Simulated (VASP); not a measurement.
Given:

```yaml
crystal:
  lattice:
    - [1.56509, -2.71082, 0.02348]
    - [1.56509, 2.71082, 0.02348]
    - [0.07518, 0.00000, 5.01173]
  atoms:
    - { symbol: Al, position: [0.66667, 0.33333, 0.50005] }
    - { symbol: Al, position: [0.33333, 0.66667, 0.00005] }
    - { symbol: N, position: [0.66667, 0.33333, 0.88195] }
    - { symbol: N, position: [0.33333, 0.66667, 0.38195] }
```

All values below come from PBE GGA, VASP's PBE PAW potentials (set 64) (plane waves; VASP). Settings: 600 eV cut-off, 8×8×4 Γ-centred mesh, Gaussian smearing of 0.050 eV, potentials Al N.

Task: Give the stress tensor in GPa (positive for a compressed cell).

Result: 
```
-0.23   0.00  -3.75
 0.00  -0.21   0.00
-3.75   0.00   0.16
```
The pressure is its mean diagonal, -0.09 GPa.

The compound is AlN in the wurtzite structure. This cell was strained or had an atom moved on purpose.
